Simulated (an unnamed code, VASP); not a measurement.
# ZrS2: VASP beside the unnamed code

One calculation is typed for both programs; each brings its own data sets. How far apart do they land? Of the first pair: The structure shown is the start of the unnamed-code relaxation below; VASP solves that cell, so the two are compared at the walk's first step.

Calculated with the unnamed code; plane waves, with VASP 6.6.1 beside it; r2SCAN with D3(BJ).

## Step 1: Starting point

It takes space group P-3m1 (No. 164, trigonal). Conventional cell: a = 3.670 Å, b = 3.670 Å, c = 5.830 Å, α = 90.00°, β = 90.00°, γ = 120.00°. S has 3 Zr at 2.57 Å nearest. Nearest to Zr lie 6 S at 2.57 Å. Farther neighbours and most contacts between anions are not listed.

## Step 2: unnamed code: relaxation, r2SCAN with D3(BJ)

The unnamed code runs on its default PAW (the set named soft_2) files.

The two programs are compared at the cell with which this relaxation starts, whose forces are those of its first step.

input.yaml

```yaml
crystal:
  lattice:
    - [3.67, 0.0, 0.0]
    - [-1.835, 3.1783132319, 0.0]
    - [0.0, 0.0, 5.83]
  atoms:
    - { symbol: S, position: [0.3333333333, 0.6666666667, 0.0] }
    - { symbol: Zr, position: [0.0, 0.0, 0.2487135506] }
    - { symbol: S, position: [0.6666666667, 0.3333333333, 0.4974271012] }
kpoints:
  mp_grid: { grid: [8, 8, 4] }
scf:
  occupations: { method: fixed }
  max_iter: 120
hamiltonian:
  xc: r2scan
  dispersion: d3bj
output: {}
relax:
  f_tol: 0.01
  max_steps: 40
  cell: { fix: [a, b, angles] }
```

Launch:

```console
$ dft run input.yaml --threads 4 --pin off --max-ram 10240MiB --backend cpu --events-out ev --progress --plain --runs-dir out
```

Numbers of over 12 decimals in the logs are rounded to 6 here.

The program printed:

```text
Warning: the engine holds no damping parameters fitted to this dispersion correction and functional, so the run takes those fitted to r2scan beside the three-body term, which d3bj leaves out (hamiltonian.dispersion, under Limitations)
Engine: dft, aarch64-unknown-linux-gnu
Pseudopotentials: kind: paw
Pseudopotential: S, paw, valence charge 6, recommended cutoff 500 eV (meta_gga), S.paw
Pseudopotential: Zr, paw, valence charge 12, recommended cutoff 500 eV (meta_gga), Zr.paw
Functional definition: r2SCAN
  parameter k0 = 0.174
  parameter k1 = 0.065
  parameter a1 = 4.9479
  exchange = r2scan_x(k0 = k0, k1 = k1, a1 = a1)
  correlation = r2scan_c
Crystal: 3 atoms, lattice volume = 68.004 Å³
Basis set: ecut = 500 eV, 1749 PW (Γ), exchange–correlation on 108×108×180 points (64 copies of the dense FFT grid, shifted against one another)
Bands: 16, of which v1, the nominal top of the filled ones, is band 12 counted from 1 (11 counted from 0)
Symmetry: 12 space group operations
Space group: P-3m1 (ITA 164), of the structure as read, at distance tolerance 4.1e-5 Å
k-points: 35 of 256
Non-local potential: S, projectors of the file, l = 0: 2, l = 1: 2, l = 2: 2
Non-local potential: Zr, projectors of the file, l = 0: 3, l = 1: 2, l = 2: 2, l = 3: 2
PAW form: soft (Blöchl's): semilocal exchange-correlation on the pseudo side does not see the compensation charge
PAW frozen core: S, regenerated for the run's functional (the file was generated under x = pbe(κ = 0.804, μ = 0.219515), c = pbe(β = 0.066725))
PAW frozen core: Zr, regenerated for the run's functional (the file was generated under x = pbe(κ = 0.804, μ = 0.219515), c = pbe(β = 0.066725))
PAW one-centre angular grid: S, 302 points (default); XC on 160 Gauss nodes
PAW one-centre angular grid: Zr, 590 points (default); XC on 160 Gauss nodes
Initial density: superposition of atomic densities (neutral atoms: chi_scale 0, normalization atom), corrected by the library's trained network
Initial wavefunctions: pseudopotential atomic-orbital guess
Functional: x = r2scan, c = r2scan; τ floored in thin density (d = 2e-4 eV/Å³)
SCF iter   1: F=—  HF=-6012.508533 eV  |F-HF|=—  |Δ(HF+E_count)|=         —  Δρ=7.63e-3  dr2=7.82e-2  dr2_τ=3.54e-2  ethr=1.77e-3  ⟨swp⟩=5.0  Hψ=2796  notcnv=0  defer=66
preconditioner: auto → Resta (q_TF=auto, 2.294 Å⁻¹)  ε∞=5.5  [insulator: Δε(μ)=1.245 eV  Ē_g=8.454 eV  n_scr=22 (ndim 8)  ℏωp=18.0 eV  f_vac=0.014  ε∞_Penn≈5.5]
SCF iter   2: F=—  HF=-6012.529057 eV  |F-HF|=—  |Δ(HF+E_count)|=   2.05e-2  Δρ=3.63e-3  dr2=8.78e-3  dr2_τ=1.37e-3  ethr=3.26e-4  ⟨swp⟩=3.0  Hψ=1320  notcnv=0  defer=69
SCF iter   3: F=—  HF=-6012.528671 eV  |F-HF|=—  |Δ(HF+E_count)|=   3.86e-4  Δρ=1.23e-3  dr2=7.65e-4  dr2_τ=4.21e-5  ethr=3.66e-5  ⟨swp⟩=2.4  Hψ=882  notcnv=0  defer=69
SCF iter   4: F=—  HF=-6012.528768 eV  |F-HF|=—  |Δ(HF+E_count)|=   9.69e-5  Δρ=1.60e-4  dr2=2.31e-5  dr2_τ=1.64e-6  ethr=3.19e-6  ⟨swp⟩=2.5  Hψ=893  notcnv=0  defer=70
SCF iter   5: F=—  HF=-6012.528779 eV  |F-HF|=—  |Δ(HF+E_count)|=   1.04e-5  Δρ=3.71e-5  dr2=8.40e-7  dr2_τ=4.13e-8  ethr=9.64e-8  ⟨swp⟩=2.5  Hψ=939  notcnv=0
SCF iter   6: F=-6012.528779 eV  HF=-6012.528779 eV  |F-HF|=4.77e-9  |Δ(HF+E_count)|=   4.86e-7  Δρ=5.62e-6  dr2=3.21e-8  dr2_τ=2.40e-9  ethr=4.17e-10  ⟨swp⟩=5.0  Hψ=2168  notcnv=0
SCF 1 converged in 6 iterations: F = -6012.528779 eV  dr2 = 3.21e-8
  greatest PAW one-centre occupation: 0.988 electrons in one spin orbital (limit 2), on the Zr atom at site 1 (counted from 0), in its partial waves of l = 1
relax step   1: F+E_penalty+E_count = -6012.52877911 eV  Δ(F+E_penalty+E_count) = +0.000e0 eV  max|allowed force component| = 1.163e-1 eV/Å  Δτ_max = 0.0000 Å  P = -0.433 GPa  Ω = 68.004 Å³  fix = [a, b, alpha, beta, gamma]  reactions: a -0.354, b -0.354 GPa  (6 SCF iters, dr2 threshold 1.00e-7 eV, accepted)
[...]
relax step   2: F+E_penalty+E_count = -6012.52720609 eV  Δ(F+E_penalty+E_count) = +1.573e-3 eV  max|allowed force component| = 1.803e-1 eV/Å  Δτ_max = 0.0296 Å  P = +0.820 GPa  Ω = 68.319 Å³  energy of the carried Pulay correction = -7.331e-5 eV  fix = [a, b, alpha, beta, gamma]  (5 SCF iters, dr2 threshold 3.00e-7 eV, rejected (line search))
[...]
relax step   3: F+E_penalty+E_count = -6012.52988393 eV  Δ(F+E_penalty+E_count) = -1.105e-3 eV  max|allowed force component| = 7.565e-4 eV/Å  Δτ_max = 0.0122 Å  P = +0.042 GPa  Ω = 68.159 Å³  energy of the carried Pulay correction = -3.617e-5 eV  fix = [a, b, alpha, beta, gamma]  reactions: a +0.061, b +0.061 GPa  (8 SCF iters, accepted)
[...]
relax step   4: F+E_penalty+E_count = -6012.52991833 eV  Δ(F+E_penalty+E_count) = -3.440e-5 eV  max|allowed force component| = 7.496e-4 eV/Å  Δτ_max = 0.0000 Å  P = +0.042 GPa  Ω = 68.159 Å³  fix = [a, b, alpha, beta, gamma]  reactions: a +0.061, b +0.061 GPa  stress off target by 2.56e-3 GPa on what of the cell is left free  SCF on the basis re-selected at this cell (its energy is not comparable with the rows above)  (4 SCF iters)
basis re-selected at this cell: Δ(F+E_penalty+E_count) = -3.440e-5 eV, ΔP = +0.000 GPa vs the last step (what re-selecting the basis moved, of the pressure what is left beyond the Pulay correction that the steps carried, after the strain that the cell walked since its last selection, with what the two solves' SCF thresholds leave and, on support functions, any second-order correction that the steps lacked; it is no m [...]
SCF converged after 4 iterations
Free energy (F): -6012.529918 eV
Harris-Foulkes:  -6012.529918 eV  (|F-HF|=5.46e-12)
Internal energy: -6012.529918 eV  (E = F + TS)
E sigma→0 (E₀):  -6012.529918 eV
Fermi energy:    6.926271 eV
--- Per-component energies (eV) ---
  E_band       = -182.118777
  E_kinetic    = 545.801190
  E_local      = -1290.427423  (includes V_loc(G=0)·N_el)
  E_nonlocal   = 133.569051
  E_hartree    = 449.440063
  E_xc         = -340.443577
  E_vxc        = -401.361052  (∫ρ·V_xc dr)
  E_paw        = -4189.009874  (= ΣΔE_a)
  E_vpaw       = -89.744970  (= ΣTr[D̂ρ^β])
  E_aug_tail   = 0.000011  (compensation charges beyond the density's cutoff)
  E_vtau       = 21.164251  (kinetic-family band-sum trace: ∫τ·v_τ [+ j·A + Jᵃ·Aᵃ] dr)
  E_ewald      = -1320.577840
  E_disp       = -0.497244  (pairwise vdW)
  E_core_change = -0.384275  (= ΣΔE_core)
  E_smearing   = -0.000000  (= −TS)
  E_closure    = -0.000000  (closes the sum)
  Σ components = -6012.529918   (vs F -6012.529918, Δ=0.00e0)
--- Forces (eV/Å), atoms counted from 1 ---
  atom   1  S      0.00000000    -0.00000000     0.00074963
  atom   2  Zr    -0.00000000     0.00000000     0.00000000
  atom   3  S     -0.00000000     0.00000000    -0.00074963
  max |Σ_I F_I| component: 1.08e-19 eV/Å
--- Stress (GPa, compression-positive) ---
        0.061336       0.000000       0.000000
       -0.000000       0.061336      -0.000000
        0.000000      -0.000000       0.002561
  P = ⅓ Tr σ = 0.0417 GPa (0.417 kbar)
--- Relaxed structure (3 steps of the walk, 2 accepted, 1 SCFs on fresh bases) ---
  F+E_penalty+E_count = -6012.52991833 eV   max|allowed force component| = 7.496e-4 eV/Å   (the final SCF, on the basis selected at the relaxed cell)
  cell:  # Å, volume = 68.1590 Å³
    - [3.670000, 0, 0]
    - [-1.835000, 3.178313, 0]
    - [0, 0, 5.843332]
  atoms:
    - { symbol: S, position: [0.333333, 0.666667, 0.00208823] }
    - { symbol: Zr, position: [0, 0, 0.2487135506] }
    - { symbol: S, position: [0.666667, 0.333333, 0.495339] }
```

Wall time 4.9 s (4 threads of Arm Neoverse V2, shared host); peak memory 0.52 GiB.

## Step 3: VASP: single point, r2SCAN with D3(BJ), start cell, pair 1

The same cell, functional and mesh now go to VASP, with its own data sets.

Lines of VASP's logs that name or quote its potential files are left out.

INCAR

```
SYSTEM = ZrS2
PREC = Accurate
ENCUT = 440
EDIFF = 1E-06
NELM = 120
ISMEAR = 0
SIGMA = 0.01
LREAL = .FALSE.
ALGO = Normal
METAGGA = R2SCAN
IVDW = 12
VDW_S6 = 1
VDW_S8 = 0.78981345
VDW_A1 = 0.49484001
VDW_A2 = 5.73083694
LASPH = .TRUE.
NBANDS = 18
LORBIT = 11
LWAVE = .FALSE.
LCHARG = .FALSE.
ISIF = 2
GGA_COMPAT = .FALSE.
EFERMI = MIDGAP
LMIXTAU = .TRUE.
```

POSCAR

```
ZrS2
1.0
    3.6700000000      0.0000000000      0.0000000000
   -1.8350000000      3.1783130000      0.0000000000
    0.0000000000      0.0000000000      5.8300000000
S Zr
2 1
Direct
    0.3333332809      0.6666665618      0.0000000000
    0.6666667191      0.3333334382      0.4974271012
    0.0000000000      0.0000000000      0.2487135506
```

KPOINTS

```
Automatic mesh
0
Gamma
8 8 4
0 0 0
```

Potentials, in the order of the species: S and Zr_sv (PBE family, release 64).

Launch:

```console
$ mpirun -np 1 vasp_std
```

The program printed:

```text
[banner, memory and clock lines left out]
running    1 mpi-ranks, on    1 nodes
 distrk:  each k-point on    1 cores,    1 groups
 distr:  one band on    1 cores,    1 groups

 POSCAR found type information on POSCAR S Zr
 POSCAR found :  2 types and       3 ions
|                                                                             |
|               ----> ADVICE to this user running VASP <----                  |
|                                                                             |
|     You enforced a specific xc type in the INCAR file but a different       |
|     [... a line on the potential file left out ...]
|     I HOPE YOU KNOW WHAT YOU ARE DOING!                                     |
|                                                                             |

 LDA part: xc-table for (None), standard interpolation
 POSCAR, INCAR and KPOINTS ok, starting setup
 FFT: planning ... GRIDC
 FFT: planning ... GRID_SOFT
 FFT: planning ... GRID
 WAVECAR not read
 entering main loop
       N       E                     dE             d eps       ncg     rms          rms(c)
DAV:   1     0.127435631762E+03    0.12744E+03   -0.11304E+04  1260   0.110E+03
DAV:   2    -0.418201673886E+02   -0.16926E+03   -0.16549E+03  1612   0.290E+02
DAV:   3    -0.539093391759E+02   -0.12089E+02   -0.12033E+02  2192   0.629E+01
DAV:   4    -0.543012008242E+02   -0.39186E+00   -0.39095E+00  1802   0.110E+01
DAV:   5    -0.543200897825E+02   -0.18889E-01   -0.18879E-01  2016   0.172E+00    0.175E+01
DAV:   6    -0.463987977651E+02    0.79213E+01   -0.81535E+00  1744   0.201E+01    0.843E+00
DAV:   7    -0.432308368153E+02    0.31680E+01   -0.18282E+00  1484   0.941E+00    0.307E+00
DAV:   8    -0.436100501561E+02   -0.37921E+00   -0.19486E+00  1446   0.903E+00    0.294E+00
DAV:   9    -0.444064231157E+02   -0.79637E+00   -0.19357E-01  1372   0.373E+00    0.161E+00
DAV:  10    -0.441351657565E+02    0.27126E+00   -0.50210E-01  1316   0.554E+00    0.499E-01
DAV:  11    -0.441427987574E+02   -0.76330E-02   -0.15975E-02  1588   0.103E+00    0.335E-01
DAV:  12    -0.441336797104E+02    0.91190E-02   -0.59257E-03  1558   0.587E-01    0.310E-01
DAV:  13    -0.441458329506E+02   -0.12153E-01   -0.91373E-03  1330   0.808E-01    0.116E-01
DAV:  14    -0.441464252332E+02   -0.59228E-03   -0.12250E-03  1348   0.335E-01    0.836E-02
DAV:  15    -0.441464760800E+02   -0.50847E-04   -0.41252E-04  1360   0.189E-01    0.357E-02
DAV:  16    -0.441467470460E+02   -0.27097E-03   -0.51943E-04  1364   0.169E-01    0.512E-02
DAV:  17    -0.441468110492E+02   -0.64003E-04   -0.61688E-05  1416   0.561E-02    0.160E-02
DAV:  18    -0.441467785832E+02    0.32466E-04   -0.10349E-05  1462   0.217E-02    0.742E-03
DAV:  19    -0.441467753013E+02    0.32819E-05   -0.15225E-06  1042   0.130E-02    0.420E-03
DAV:  20    -0.441467499790E+02    0.25322E-04   -0.14672E-06   854   0.128E-02    0.148E-03
DAV:  21    -0.441467485276E+02    0.14515E-05   -0.16489E-07   698   0.409E-03    0.124E-03
DAV:  22    -0.441467483444E+02    0.18320E-06   -0.41570E-08   690   0.151E-03
   1 F= -.44645045E+02 E0= -.44645045E+02  d E =0.000000E+00
```

(Continued in part 2 of 2.)

[Lines on the potential files, build, host, timing and source positions are cut from VASP's logs without a mark.]

[Logs are printed without paths, hosts, clocks, repeated set-up lines and the standing remarks that a program may print on its own settings, such as how far it seeks lower states.]

[Hosts, paths, dates, database ids (printed as entryN), source tags and the programs' standing remarks are cut or masked in the printed files.]

[VASP runs that did not converge can be left out without a line of their own.]
